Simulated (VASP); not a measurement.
Computed with PBE GGA, VASP's PBE PAW potentials (set 64) (plane waves; VASP).

A VASP calculation is set up with these files.

**POSCAR**
```
MgSe
1.0
  0.0000000000   2.7300000000   2.7300000000
  2.7300000000   0.0000000000   2.7300000000
  2.7300000000   2.7300000000   0.0000000000
Mg Se
1 1
Direct
  0.0000000000   0.0000000000   0.0000000000
  0.5000000000   0.5000000000   0.5000000000
```

**KPOINTS**
```
Automatic mesh
0
Gamma
8 8 8
0 0 0
```

INCAR:
```
# general
SYSTEM  = MgSe
PREC    = Accurate
ENCUT   = 480   # plane-wave cut-off (eV)
LREAL   = .FALSE.   # projection in real space or not
LASPH   = .TRUE.   # aspherical one-centre terms

# electronic loop
EDIFF   = 1E-6   # SCF stop (eV)
NELM    = 100
ALGO    = Normal
LMAXMIX = 4

# smearing
ISMEAR  = 0
SIGMA   = 0.05   # width (eV)

# functional
GGA     = PE

# ions
IBRION  = 2   # conjugate gradients
NSW     = 60   # most ionic steps
ISIF    = 3
EDIFFG  = -0.01

# output
LWAVE   = .FALSE.
LCHARG  = .FALSE.
```

POTCAR, in this order: Mg Se (PBE.64 set). Program: vasp_std.

What VASP printed:

File OSZICAR:
```
       N       E                     dE             d eps       ncg     rms          rms(c)
DAV:   1     0.217683503423E+02    0.21768E+02   -0.35708E+03   488   0.765E+02
DAV:   2    -0.682741772695E+01   -0.28596E+02   -0.27993E+02   600   0.966E+01
DAV:   3    -0.778396443865E+01   -0.95655E+00   -0.95655E+00   568   0.245E+01
DAV:   4    -0.778697845727E+01   -0.30140E-02   -0.30140E-02   696   0.158E+00
DAV:   5    -0.778698097131E+01   -0.25140E-05   -0.25140E-05   608   0.395E-02    0.298E+00
DAV:   6    -0.752889929522E+01    0.25808E+00   -0.54236E-01   512   0.346E+00    0.190E+00
DAV:   7    -0.748595578979E+01    0.42944E-01   -0.23009E-01   592   0.241E+00    0.939E-01
DAV:   8    -0.748554913178E+01    0.40666E-03   -0.90914E-03   536   0.699E-01    0.203E-01
DAV:   9    -0.748551860854E+01    0.30523E-04   -0.11672E-04   672   0.830E-02    0.121E-01
DAV:  10    -0.748553923082E+01   -0.20622E-04   -0.15597E-04   584   0.711E-02    0.275E-02
DAV:  11    -0.748553396350E+01    0.52673E-05   -0.21952E-05   528   0.232E-02    0.102E-02
DAV:  12    -0.748553408719E+01   -0.12369E-06   -0.20779E-06   416   0.853E-03
   1 F= -.74855341E+01 E0= -.74855341E+01  d E =-.748553E+01
       N       E                     dE             d eps       ncg     rms          rms(c)
DAV:   1    -0.751119444065E+01   -0.25660E-01   -0.43757E-01   520   0.393E+00    0.765E-01
DAV:   2    -0.749292023223E+01    0.18274E-01   -0.44331E-02   480   0.111E+00    0.263E-01
DAV:   3    -0.749020160457E+01    0.27186E-02   -0.14616E-02   512   0.620E-01    0.141E-01
DAV:   4    -0.749015392333E+01    0.47681E-04   -0.13824E-04   488   0.938E-02    0.832E-02
DAV:   5    -0.749013536017E+01    0.18563E-04   -0.38672E-05   512   0.499E-02    0.161E-02
DAV:   6    -0.749013544286E+01   -0.82693E-07   -0.26888E-07   344   0.500E-03
   2 F= -.74901354E+01 E0= -.74901354E+01  d E =-.460136E-02
       N       E                     dE             d eps       ncg     rms          rms(c)
DAV:   1    -0.749082284368E+01   -0.68748E-03   -0.11081E-02   528   0.634E-01    0.124E-01
DAV:   2    -0.749036082867E+01    0.46202E-03   -0.11109E-03   480   0.175E-01    0.416E-02
DAV:   3    -0.749029323054E+01    0.67598E-04   -0.36898E-04   528   0.988E-02    0.245E-02
DAV:   4    -0.749029274952E+01    0.48101E-06   -0.36792E-06   472   0.152E-02
   3 F= -.74902927E+01 E0= -.74902927E+01  d E =-.475866E-02
```

OUTCAR:
```
------------------------ aborting loop because EDIFF is reached ----------------------------------------
  FORCE on cell =-STRESS in cart. coord.  units (eV):
  Direction    XX          YY          ZZ          XY          YZ          ZX
  --------------------------------------------------------------------------------------
  Total       -0.0011502     -0.0011502     -0.0011502     -0.0000000     -0.0000000      0.0000000
  in kB       -0.0442061     -0.0442061     -0.0442061     -0.0000000     -0.0000000      0.0000000
  external PRESSURE =      -0.0442061 kB  Pullay stress =       0.0000000 kB
  volume of cell :       41.69
      direct lattice vectors                 reciprocal lattice vectors
    -0.000000000  2.752031788  2.752031788    -0.181683948  0.181683948  0.181683948
     2.752031788  0.000000000  2.752031788     0.181683948 -0.181683948  0.181683948
     2.752031788  2.752031788 -0.000000000     0.181683948  0.181683948 -0.181683948
 POSITION                                       TOTAL-FORCE (eV/Angst)
 -----------------------------------------------------------------------------------
      0.00000      0.00000      0.00000        -0.000000      0.000000     -0.000000
      2.75203      2.75203      2.75203         0.000000     -0.000000      0.000000
 -----------------------------------------------------------------------------------
    total drift:                                0.000000      0.000000      0.000000
  FREE ENERGIE OF THE ION-ELECTRON SYSTEM (eV)
  ---------------------------------------------------
  free  energy   TOTEN  =        -7.4902927495 eV

  energy  without entropy=       -7.4902927495  energy(sigma->0) =       -7.49029275

 reached required accuracy - stopping structural energy minimisation
```
(Selected blocks of OUTCAR.)

### CONTCAR
```
MgSe
   1.00000000000000
    -0.0000000000000000    2.7520317876058544    2.7520317876058544
     2.7520317876058544    0.0000000000000000    2.7520317876058544
     2.7520317876058544    2.7520317876058544   -0.0000000000000000
  Mg              Se
     1     1
Direct
     0.0000000000000000    0.0000000000000000    0.0000000000000000
     0.5000000000000000    0.5000000000000000    0.5000000000000000
```

**OUTCAR**
```
 val. band max:        2.9863395363   @ k =   0.0000   0.0000   0.0000

 cond. band min:       4.7391277184   @ k =   0.5000   0.5000   0.0000


 Fermi energy:         3.1908287251

 k-point     1 :       0.0000    0.0000    0.0000
  band No.  band energies     occupation
      1      -9.7993      2.00000
      2       2.9863      2.00000
      3       2.9863      2.00000
      4       2.9863      2.00000
      5       5.3918      0.00000
      6      10.4072      0.00000
      7      10.4072      0.00000
      8      10.4072      0.00000

 k-point     2 :       0.1250    0.0000    0.0000
  band No.  band energies     occupation
      1      -9.6732      2.00000
      2       1.7864      2.00000
      3       2.8915      2.00000
      4       2.8915      2.00000
      5       6.3681      0.00000
      6      10.0737      0.00000
      7      10.6149      0.00000
      8      10.6149      0.00000

 k-point     3 :       0.2500    0.0000    0.0000
  band No.  band energies     occupation
      1      -9.3365      2.00000
      2       0.0470      2.00000
      3       2.6856      2.00000
      4       2.6856      2.00000
      5       7.0093      0.00000
      6      10.0144      0.00000
      7      10.0144      0.00000
      8      10.6022      0.00000

 k-point     4 :       0.3750    0.0000    0.0000
  band No.  band energies     occupation
      1      -8.9373      2.00000
      2      -1.2915      2.00000
      3       2.5051      2.00000
      4       2.5051      2.00000
      5       6.8783      0.00000
      6       9.3007      0.00000
      7       9.3007      0.00000
      8      11.4335      0.00000

 k-point     5 :       0.5000    0.0000    0.0000
  band No.  band energies     occupation
      1      -8.7456      2.00000
      2      -1.8084      2.00000
      3       2.4364      2.00000
      4       2.4364      2.00000
      5       6.7774      0.00000
      6       9.0479      0.00000
      7       9.0479      0.00000
...
```

Energy and stress use the plane-wave basis of the starting cell.

The compound is MgSe in the rock salt structure. This run relaxes it. Symmetry was kept, so distortions that lower it aren't found.
